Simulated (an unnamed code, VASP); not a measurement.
## PbO: VASP beside the unnamed code

Wanted: the spread between two codes on one cell, functional and k mesh. The cell is generated by rule, not measured, and may not be a known phase. The cell is taken from a series of runs on this material, whose earlier steps may have relaxed or scaled it; both programs get it as it stands.

Program: the unnamed code. Level of theory: plane waves, with VASP 6.6.1 beside it; zone-centre phonons at PBEsol. Results are calculated unless marked as measured.

The structure was built from a prototype and need not be the compound's stable phase.

### 1. The structure

The structure is orthorhombic, space group C222_1 (No. 20). Conventional cell: a = 4.758 Å, b = 5.936 Å, c = 5.698 Å, α = 90.00°, β = 90.00°, γ = 90.00°. Nearest to Pb lie 4 O at 2.25 to 2.62 Å. Nearest to O lie 4 Pb at 2.25 to 2.62 Å. Farther neighbours and most contacts between anions are not listed.

### 2. The unnamed code: zone-centre phonons, PBEsol

The unnamed code runs on its default PAW (the set named soft_2) files.

Second derivatives magnify differences that forces hide, and they need a tight electronic threshold.

input.yaml

```yaml
crystal:
  lattice:
    - [2.3787590659, -2.9679410657, 0.0]
    - [2.3787590659, 2.9679410657, 0.0]
    - [0.0, 0.0, 5.6979405399]
  atoms:
    - { symbol: Pb, position: [0.3021993391, 0.3021993391, 0.5] }
    - { symbol: Pb, position: [0.6978006609, 0.6978006609, 0.0] }
    - { symbol: O, position: [0.1643170421, 0.8356829579, 0.25] }
    - { symbol: O, position: [0.8356829579, 0.1643170421, 0.75] }
kpoints:
  mp_grid: { grid: [8, 8, 6] }
hamiltonian:
  xc: pbesol
scf:
  occupations: { method: fixed }
output:
  eigenvalues: true
phonons:
  method: dfpt
```

Run with:

```sh
> dft run input.yaml --threads 4 --pin off --max-ram 7168MiB --backend cpu --events-out ev --progress --plain --runs-dir out
```

Numbers of over 12 decimals in the logs are rounded to 6 here.

What it wrote:

```text
Engine: dft, x86_64-unknown-linux-gnu
Pseudopotentials: kind: paw
Pseudopotential: Pb, paw, valence charge 14, recommended cutoff 420 eV (normal), Pb.paw
Pseudopotential: O, paw, valence charge 6, recommended cutoff 420 eV (normal), O.paw
Functional definition: PBEsol
  exchange = pbesol_x
  correlation = pbesol_c
Crystal: 4 atoms, lattice volume = 80.455 Å³
Basis set: ecut = 420 eV, 1573 PW (Γ), exchange–correlation on 54×54×80 points (8 copies of the dense FFT grid, shifted against one another)
Bands: 24, of which v1, the nominal top of the filled ones, is band 20 counted from 1 (19 counted from 0)
Symmetry: 4 space group operations
k-points: 196 of 384 (irreducible under 1 space group operation, time reversal used)
Non-local potential: Pb, projectors of the file, l = 0: 2, l = 1: 2, l = 2: 2, l = 3: 2
Non-local potential: O, projectors of the file, l = 0: 2, l = 1: 2, l = 2: 1
PAW form: soft (Blöchl's): semilocal exchange-correlation on the pseudo side does not see the compensation charge
PAW frozen core: Pb, regenerated for the run's functional, and the local potential with it (the file was generated under x = pbe(κ = 0.804, μ = 0.219515), c = pbe(β = 0.066725))
PAW frozen core: O, regenerated for the run's functional, and the local potential with it (the file was generated under x = pbe(κ = 0.804, μ = 0.219515), c = pbe(β = 0.066725))
PAW one-centre angular grid: Pb, 590 points (default); XC on 64 Gauss nodes
PAW one-centre angular grid: O, 110 points (default); XC on 64 Gauss nodes
Initial density: superposition of atomic densities (neutral atoms: chi_scale 0, normalization atom), corrected by the library's trained network
Initial wavefunctions: pseudopotential atomic-orbital guess
Functional: x = pbesol(κ = 0.804, μ = 0.123457), c = pbesol(β = 0.046)
SCF iter   1: F=—  HF=-24630.237224 eV  |F-HF|=—  |Δ(HF+E_count)|=         —  Δρ=1.81e-2  dr2=2.73e-1  ethr=1.77e-3  ⟨swp⟩=5.0  Hψ=17809  notcnv=0  defer=370
preconditioner: auto → Resta (q_TF=auto, 2.428 Å⁻¹)  ε∞=4.1  [insulator: Δε(μ)=0.006 eV  Ē_g=14.870 eV  n_scr=22 (ndim 8)  ℏωp=26.2 eV  f_vac=0.027  ε∞_Penn≈4.1]
SCF iter   2: F=—  HF=-24630.196403 eV  |F-HF|=—  |Δ(HF+E_count)|=   4.08e-2  Δρ=9.42e-3  dr2=5.38e-2  ethr=6.82e-4  ⟨swp⟩=2.0  Hψ=7827  notcnv=0  defer=382
SCF iter   3: F=—  HF=-24630.185273 eV  |F-HF|=—  |Δ(HF+E_count)|=   1.11e-2  Δρ=1.42e-3  dr2=1.22e-3  ethr=1.35e-4  ⟨swp⟩=2.0  Hψ=6246  notcnv=0  defer=392
SCF iter   4: F=—  HF=-24630.185379 eV  |F-HF|=—  |Δ(HF+E_count)|=   1.07e-4  Δρ=3.95e-4  dr2=1.72e-4  ethr=3.06e-6  ⟨swp⟩=2.2  Hψ=8633  notcnv=0  defer=392
SCF iter   5: F=—  HF=-24630.185388 eV  |F-HF|=—  |Δ(HF+E_count)|=   9.04e-6  Δρ=1.14e-4  dr2=1.05e-5  ethr=4.30e-7  ⟨swp⟩=2.0  Hψ=6149  notcnv=0  defer=386
SCF iter   6: F=—  HF=-24630.185389 eV  |F-HF|=—  |Δ(HF+E_count)|=   1.10e-6  Δρ=3.17e-5  dr2=9.91e-7  ethr=2.62e-8  ⟨swp⟩=2.3  Hψ=7009  notcnv=0  defer=364
SCF iter   7: F=—  HF=-24630.185390 eV  |F-HF|=—  |Δ(HF+E_count)|=   8.75e-7  Δρ=1.09e-5  dr2=1.08e-7  ethr=2.48e-9  ⟨swp⟩=2.0  Hψ=6199  notcnv=0  defer=346
SCF iter   8: F=—  HF=-24630.185390 eV  |F-HF|=—  |Δ(HF+E_count)|=   1.34e-8  Δρ=1.65e-6  dr2=1.61e-9  ethr=2.69e-10  ⟨swp⟩=2.1  Hψ=8007  notcnv=0  defer=348
SCF iter   9: F=-24630.185390 eV  HF=-24630.185390 eV  |F-HF|=1.82e-11  |Δ(HF+E_count)|=  4.00e-11  Δρ=2.69e-7  dr2=5.48e-11  ethr=1.00e-12  ⟨swp⟩=8.1  Hψ=34893  notcnv=0
SCF 1 converged in 9 iterations: F = -24630.185390 eV  dr2 = 5.48e-11
  greatest PAW one-centre occupation: 0.981 electrons in one spin orbital (limit 2), on the Pb atom at site 1 (counted from 0), in its partial waves of l = 2
DFPT response loops at Γ: preconditioner auto → Resta (q_TF=auto, 2.428 Å⁻¹)  ε∞=17.0 (no band partly filled); β = 1.00, the filter's whole step (`scf.mixing.beta` (0.50) is not read by the response loops at its default; to damp them type it under 1.00, their step now; it binds the ground state too); Broyden in place of MSR1
SCF converged after 9 iterations
Free energy (F): -24630.185390 eV
Harris-Foulkes:  -24630.185390 eV  (|F-HF|=1.82e-11)
Internal energy: -24630.185390 eV  (E = F + TS)
E sigma→0 (E₀):  -24630.185390 eV
Fermi energy:    8.535339 eV
--- Per-component energies (eV) ---
  E_band       = -115.004345
  E_kinetic    = 922.884390
  E_local      = -2870.637891  (includes V_loc(G=0)·N_el)
  E_nonlocal   = 801.680841
  E_hartree    = 1110.000313
  E_xc         = -583.695255
  E_vxc        = -452.116627  (∫ρ·V_xc dr)
  E_paw        = -20812.736008  (= ΣΔE_a)
  E_vpaw       = -736.820356  (= ΣTr[D̂ρ^β])
  E_aug_tail   = 0.004780  (compensation charges beyond the density's cutoff)
  E_ewald      = -3197.881368
  E_core_change = 0.194809  (= ΣΔE_core)
  E_smearing   = -0.000000  (= −TS)
  E_closure    = -0.000000  (closes the sum)
  Σ components = -24630.185390   (vs F -24630.185390, Δ=0.00e0)
--- Band table (eV; the first three rows and the last of 196) ---
  k-point 0: bands = [... 16 lower, 6.1754, 6.2323, 6.3413, 8.5353, 8.7442, 13.7268, 13.7774, 14.0730]
  k-point 1: bands = [... 16 lower, 6.0843, 6.1935, 6.4509, 7.7632, 9.6822, 13.2694, 13.7477, 14.2997]
  k-point 2: bands = [... 16 lower, 5.8877, 5.9731, 6.6802, 7.2150, 10.7306, 12.5154, 13.9276, 14.5312]
  k-point 195: bands = [... 16 lower, 4.8939, 4.8939, 7.5191, 7.5191, 11.4116, 11.4116, 11.9581, 11.9581]
--- Phonons (Γ-DFPT): 6 representative perturbations + reference, on 196 of 384 k-points (Σ response iterations 19) ---
  k mesh reduced under 1 symmetry operation, with k and −k counted as one. Each operation leaves every solved perturbation unchanged. A smaller set is not used because it would not reduce the number of displacements times k-points to solve
  ASR residual: 1.302e-4 → 0.000e0 eV/Å²; symmetrization residual: 6.252e-6 eV/Å²
  ASR residual per site (eV/Å²): 5.50e-5 5.50e-5 1.30e-4 1.30e-4
  Γ frequencies (cm⁻¹): -90.90 0.00 0.00 0.00 56.76 92.15 131.14 215.58 239.46 240.07 355.14 457.06
  non-analytic LO–TO correction: not included (Born effective charges unavailable; polar crystals: no LO–TO splitting at Γ)
```

Elapsed: 35 s, on 4 threads of Intel Xeon 6975P-C (Granite Rapids), shared host; peak memory 1.5 GiB.

### 3. VASP: zone-centre phonons, PBEsol

The same cell, functional and mesh now go to VASP, with its own data sets and cutoff.

Lines of VASP's logs that name or quote its potential files are left out.

INCAR

```
SYSTEM = PbO
PREC = Accurate
ENCUT = 600
EDIFF = 1E-08
NELM = 120
ISMEAR = 0
SIGMA = 0.01
LREAL = .FALSE.
ALGO = Normal
GGA = PS
NBANDS = 26
LORBIT = 11
LWAVE = .FALSE.
LCHARG = .FALSE.
ISIF = 2
IBRION = 8
LASPH = .TRUE.
GGA_COMPAT = .FALSE.
EFERMI = MIDGAP
KPAR = 2
```

POSCAR

```
PbO
1.0
    2.3787590659     -2.9679410657      0.0000000000
    2.3787590659      2.9679410657      0.0000000000
    0.0000000000      0.0000000000      5.6979405399
Pb O
2 2
Direct
    0.3021993391      0.3021993391      0.5000000000
    0.6978006609      0.6978006609      0.0000000000
    0.1643170421      0.8356829579      0.2500000000
    0.8356829579      0.1643170421      0.7500000000
```

KPOINTS

```
Automatic mesh
0
Gamma
8 8 6
0 0 0
```

The projector-augmented-wave data sets are Pb_d and O (PBE family, release 64).

Run with:

```sh
> mpirun -np 2 vasp_std
```

What it wrote:

```text
[banner, memory and clock lines left out]
running    2 mpi-ranks, on    1 nodes
 distrk:  each k-point on    1 cores,    2 groups
 distr:  one band on    1 cores,    1 groups

 POSCAR found type information on POSCAR PbO
 POSCAR found :  2 types and       4 ions
|                                                                             |
|               ----> ADVICE to this user running VASP <----                  |
|                                                                             |
|     You enforced a specific xc type in the INCAR file but a different       |
|     [... a line on the potential file left out ...]
|     I HOPE YOU KNOW WHAT YOU ARE DOING!                                     |
|                                                                             |

 LDA part: xc-table for (Slater+PW92), standard interpolation
 POSCAR, INCAR and KPOINTS ok, starting setup
 FFT: planning ... GRIDC
 FFT: planning ... GRID_SOFT
 FFT: planning ... GRID
 WAVECAR not read
 entering main loop
       N       E                     dE             d eps       ncg     rms          rms(c)
DAV:   1     0.494242009685E+03    0.49424E+03   -0.22043E+04  4368   0.202E+03
DAV:   2     0.429581953656E+02   -0.45128E+03   -0.43864E+03  4484   0.496E+02
DAV:   3    -0.230844409005E+02   -0.66043E+02   -0.64361E+02  5642   0.201E+02
DAV:   4    -0.261781201660E+02   -0.30937E+01   -0.30805E+01  5160   0.454E+01
DAV:   5    -0.262655262073E+02   -0.87406E-01   -0.87361E-01  5132   0.807E+00    0.115E+01
DAV:   6    -0.225391533130E+02    0.37264E+01   -0.24477E+01  6644   0.389E+01    0.610E+00
DAV:   7    -0.222069525223E+02    0.33220E+00   -0.31471E+00  5584   0.139E+01    0.243E+00
DAV:   8    -0.221782515034E+02    0.28701E-01   -0.70913E-01  4480   0.607E+00    0.116E+00
DAV:   9    -0.221600397463E+02    0.18212E-01   -0.76790E-02  5692   0.232E+00    0.249E-01
DAV:  10    -0.221615321625E+02   -0.14924E-02   -0.11707E-02  4754   0.643E-01    0.968E-02
DAV:  11    -0.221615080619E+02    0.24101E-04   -0.35450E-04  6740   0.197E-01    0.575E-02
DAV:  12    -0.221614836103E+02    0.24452E-04   -0.94147E-05  6238   0.843E-02    0.870E-03
DAV:  13    -0.221614827102E+02    0.90013E-06   -0.54290E-06  6300   0.252E-02    0.184E-03
DAV:  14    -0.221614828043E+02   -0.94115E-07   -0.11401E-06  6734   0.166E-02    0.722E-04
DAV:  15    -0.221614826766E+02    0.12769E-06   -0.18836E-07  6208   0.601E-03    0.129E-03
DAV:  16    -0.221614828381E+02   -0.16151E-06   -0.46467E-08  3918   0.223E-03    0.196E-04
DAV:  17    -0.221614828620E+02   -0.23920E-07   -0.72296E-09  2272   0.768E-04    0.331E-05
DAV:  18    -0.221614828623E+02   -0.28467E-09   -0.19904E-09  2238   0.593E-04
   1 F= -.22161483E+02 E0= -.22161483E+02  d E =-.102470E-51
 Linear response reoptimize wavefunctions to high precision
DAV:   1    -0.221614828575E+02    0.48221E-08   -0.55750E-10  2254   0.295E-04
DAV:   2    -0.221614828575E+02   -0.23647E-10   -0.24605E-10  2214   0.178E-04
 Linear response DOF=           6
 Linear response progress:
  Degree of freedom:   1/  6
       N       E                     dE             d eps       ncg     rms          rms(c)
RMM:   1    -0.329334106334E+00   -0.32933E+00   -0.93753E-02  8298   0.525E+00
RMM:   2    -0.331529252449E+00   -0.21951E-02   -0.23310E-02  9072   0.122E+00    0.704E-02
RMM:   3    -0.331386049088E+00    0.14320E-03   -0.28530E-03 10336   0.406E-01    0.382E-02
RMM:   4    -0.331041410117E+00    0.34464E-03   -0.35408E-04 10328   0.156E-01    0.175E-02
RMM:   5    -0.330927570564E+00    0.11384E-03   -0.54987E-05 10192   0.568E-02    0.657E-03
RMM:   6    -0.330934402383E+00   -0.68318E-05   -0.74010E-06  9963   0.275E-02    0.212E-03
RMM:   7    -0.330945000939E+00   -0.10599E-04   -0.33712E-06 10612   0.118E-02    0.109E-03
RMM:   8    -0.330953902909E+00   -0.89020E-05   -0.21626E-07  9300   0.463E-03    0.228E-04
RMM:   9    -0.330955094225E+00   -0.11913E-05   -0.13237E-06 10387   0.205E-03    0.966E-05
RMM:  10    -0.330955977607E+00   -0.88338E-06   -0.13092E-07  9868   0.809E-04    0.422E-05
RMM:  11    -0.330956453105E+00   -0.47550E-06    0.88889E-09 10214   0.427E-04    0.104E-05
RMM:  12    -0.330956572649E+00   -0.11954E-06   -0.27709E-07 10527   0.217E-04    0.469E-06
RMM:  13    -0.330956637788E+00   -0.65139E-07   -0.47977E-08 10731   0.112E-04    0.218E-06
RMM:  14    -0.330956634318E+00    0.34700E-08    0.69772E-08 10017   0.621E-05    0.114E-06
 first order change of Fermi-energy  -0.82922E+00
 force on displaced ion       1 direction 1 :  -7.086   0.000   0.000
 Linear response progress:
  Degree of freedom:   2/  6
       N       E                     dE             d eps       ncg     rms          rms(c)
RMM:   1    -0.326384588202E+00   -0.32638E+00   -0.10406E-01 14313   0.520E+00
RMM:   2    -0.328791115637E+00   -0.24065E-02   -0.20719E-02 15276   0.114E+00    0.546E-02
RMM:   3    -0.328739788844E+00    0.51327E-04   -0.23652E-03 18014   0.377E-01    0.337E-02
RMM:   4    -0.328611655137E+00    0.12813E-03   -0.23823E-04 17972   0.134E-01    0.210E-02
RMM:   5    -0.328380666849E+00    0.23099E-03   -0.47983E-05 17106   0.492E-02    0.465E-03
RMM:   6    -0.328365482649E+00    0.15184E-04   -0.66082E-06 17442   0.211E-02    0.209E-03
RMM:   7    -0.328388341281E+00   -0.22859E-04   -0.18874E-06 18071   0.891E-03    0.549E-04
[...]
Degree of freedom:   3/  6
       N       E                     dE             d eps       ncg     rms          rms(c)
RMM:   1    -0.347592461155E+00   -0.34759E+00   -0.11745E-01 14432   0.520E+00
RMM:   2    -0.348315609865E+00   -0.72315E-03   -0.21225E-02 15523   0.121E+00    0.668E-02
RMM:   3    -0.348217204045E+00    0.98406E-04   -0.34794E-03 17400   0.435E-01    0.428E-02
RMM:   4    -0.347928671370E+00    0.28853E-03   -0.68630E-04 17588   0.167E-01    0.172E-02
RMM:   5    -0.347910643485E+00    0.18028E-04   -0.15465E-04 17485   0.713E-02    0.777E-03
RMM:   6    -0.347965635252E+00   -0.54992E-04   -0.17997E-05 18290   0.297E-02    0.372E-03
RMM:   7    -0.347993086019E+00   -0.27451E-04   -0.18310E-05 17707   0.111E-02    0.118E-03
RMM:   8    -0.348000244628E+00   -0.71586E-05   -0.14764E-05 17972   0.379E-03    0.377E-04
RMM:   9    -0.348003910032E+00   -0.36654E-05   -0.76152E-06 18375   0.165E-03    0.736E-05
RMM:  10    -0.348004470341E+00   -0.56031E-06   -0.24103E-06 18126   0.794E-04    0.363E-05
RMM:  11    -0.348004424942E+00    0.45400E-07   -0.12323E-06 18491   0.413E-04    0.113E-05
RMM:  12    -0.348004178377E+00    0.24656E-06    0.47061E-07 18422   0.202E-04    0.640E-06
RMM:  13    -0.348004306703E+00   -0.12833E-06   -0.46228E-07 18480   0.101E-04    0.160E-06
RMM:  14    -0.348004263213E+00    0.43490E-07   -0.12594E-07 18701   0.484E-05    0.112E-06
RMM:  15    -0.348004274557E+00   -0.11344E-07   -0.12804E-07 18671   0.248E-05    0.428E-07
RMM:  16    -0.348004258292E+00    0.16264E-07    0.13364E-08 15164   0.139E-05    0.235E-07
RMM:  17    -0.348004263120E+00   -0.48273E-08   -0.66789E-09 13275   0.844E-06    0.731E-08
 first order change of Fermi-energy   0.86163E-04
 force on displaced ion       1 direction 3 :   0.000  -1.566  -8.862
 Linear response progress:
  Degree of freedom:   4/  6
       N       E                     dE             d eps       ncg     rms          rms(c)
RMM:   1    -0.370123253219E+00   -0.37012E+00    0.33840E-01 23220   0.325E+00
RMM:   2    -0.363837598269E+00    0.62857E-02   -0.10350E-02 14707   0.769E-01    0.994E-02
RMM:   3    -0.364840560526E+00   -0.10030E-02   -0.19019E-03 17269   0.319E-01    0.570E-02
RMM:   4    -0.366211552894E+00   -0.13710E-02   -0.61564E-04 15457   0.166E-01    0.128E-02
RMM:   6    -0.365963549508E+00    0.86451E-04   -0.14509E-05 16981   0.291E-02    0.164E-03
RMM:   7    -0.365997589409E+00   -0.34040E-04   -0.32769E-06 17270   0.125E-02    0.961E-04
RMM:   8    -0.365995275226E+00    0.23142E-05   -0.49503E-07 17314   0.426E-03    0.449E-04
RMM:   9    -0.365991486664E+00    0.37886E-05   -0.78812E-08 18604   0.183E-03    0.170E-04
RMM:  10    -0.365993573522E+00   -0.20869E-05    0.40815E-08 16798   0.769E-04    0.749E-05
RMM:  11    -0.365993829825E+00   -0.25630E-06    0.17265E-09 17574   0.336E-04    0.184E-05
RMM:  12    -0.365993786653E+00    0.43172E-07    0.76195E-11 18824   0.124E-04    0.110E-05
RMM:  13    -0.365993728535E+00    0.58118E-07    0.30236E-09 16165   0.539E-05    0.286E-06
RMM:  14    -0.365993738291E+00   -0.97557E-08   -0.27341E-09 18824   0.252E-05    0.106E-06
 first order change of Fermi-energy   0.18823E-03
 force on displaced ion       3 direction 1 :  -4.290  -0.003  -4.133
 Linear response progress:
  Degree of freedom:   5/  6
       N       E                     dE             d eps       ncg     rms          rms(c)
RMM:   1    -0.366809201930E+00   -0.36681E+00    0.34913E-01 12832   0.317E+00
RMM:   2    -0.362740665417E+00    0.40685E-02   -0.84863E-03  8787   0.674E-01    0.101E-01
RMM:   3    -0.363715833118E+00   -0.97517E-03   -0.17003E-03 10122   0.307E-01    0.576E-02
RMM:   4    -0.364274457866E+00   -0.55862E-03   -0.32895E-04 10060   0.128E-01    0.360E-02
RMM:   5    -0.364913170235E+00   -0.63871E-03   -0.12741E-04  9770   0.738E-02    0.102E-02
RMM:   6    -0.364899301902E+00    0.13868E-04   -0.15651E-05 10554   0.302E-02    0.583E-03
RMM:   7    -0.364810609763E+00    0.88692E-04   -0.42806E-06  9597   0.127E-02    0.111E-03
RMM:   8    -0.364831493610E+00   -0.20884E-04   -0.69146E-07 10303   0.500E-03    0.630E-04
RMM:   9    -0.364833324114E+00   -0.18305E-05   -0.27905E-07  9380   0.215E-03    0.140E-04
RMM:  10    -0.364832830052E+00    0.49406E-06    0.39273E-08 10824   0.989E-04    0.540E-05
RMM:  11    -0.364833094762E+00   -0.26471E-06    0.12473E-08  9983   0.346E-04    0.265E-05
RMM:  12    -0.364833436030E+00   -0.34127E-06   -0.69941E-09  9632   0.161E-04    0.107E-05
RMM:  13    -0.364833413664E+00    0.22365E-07    0.42032E-09 10721   0.687E-05    0.301E-06
RMM:  14    -0.364833395109E+00    0.18556E-07    0.11120E-09 10575   0.269E-05    0.648E-07
RMM:  15    -0.364833397297E+00   -0.21883E-08   -0.15677E-09 11019   0.123E-05    0.380E-07
 first order change of Fermi-energy  -0.19030E+00
 force on displaced ion       3 direction 2 :   0.000  -3.206   0.000
 Linear response progress:
  Degree of freedom:   6/  6
       N       E                     dE             d eps       ncg     rms          rms(c)
RMM:   1    -0.377827339309E+00   -0.37783E+00    0.34818E-01 23211   0.324E+00
RMM:   2    -0.371192969329E+00    0.66344E-02   -0.10099E-02 14553   0.775E-01    0.996E-02
RMM:   3    -0.372041109070E+00   -0.84814E-03   -0.19122E-03 17230   0.335E-01    0.544E-02
RMM:   4    -0.373159376887E+00   -0.11183E-02   -0.73419E-04 15939   0.168E-01    0.126E-02
RMM:   5    -0.373026585425E+00    0.13279E-03   -0.10436E-04 16845   0.789E-02    0.632E-03
RMM:   6    -0.373003269806E+00    0.23316E-04   -0.25466E-05 17788   0.307E-02    0.153E-03
RMM:   7    -0.373025585810E+00   -0.22316E-04   -0.53812E-06 17164   0.132E-02    0.768E-04
RMM:   8    -0.373016468504E+00    0.91173E-05   -0.17898E-06 16962   0.459E-03    0.299E-04
RMM:   9    -0.373015611461E+00    0.85704E-06   -0.66998E-07 18582   0.191E-03    0.187E-04
RMM:  10    -0.373017828303E+00   -0.22168E-05   -0.31643E-07 16733   0.892E-04    0.431E-05
RMM:  11    -0.373017746584E+00    0.81720E-07    0.39206E-08 17923   0.384E-04    0.193E-05
RMM:  12    -0.373017609490E+00    0.13709E-06    0.14057E-08 18385   0.136E-04    0.609E-06
RMM:  13    -0.373017592200E+00    0.17290E-07    0.11707E-08 18697   0.555E-05    0.285E-06
RMM:  14    -0.373017623777E+00   -0.31577E-07    0.78669E-09 18173   0.240E-05    0.105E-06
RMM:  15    -0.373017620426E+00    0.33510E-08    0.61082E-09 18588   0.111E-05    0.312E-07
 first order change of Fermi-energy  -0.35908E-04
 force on displaced ion       3 direction 3 :  -4.151  -0.002  -6.474
 Linear response finished
```

[end of part 1 of 2]

[Lines on the potential files, build, host, timing and source positions are cut from VASP's logs without a mark.]

[Logs are printed without paths, hosts, clocks, repeated set-up lines and the standing remarks that a program may print on its own settings, such as how far it seeks lower states.]

[Hosts, paths, dates, database ids (printed as entryN), source tags and the programs' standing remarks are cut or masked in the printed files.]
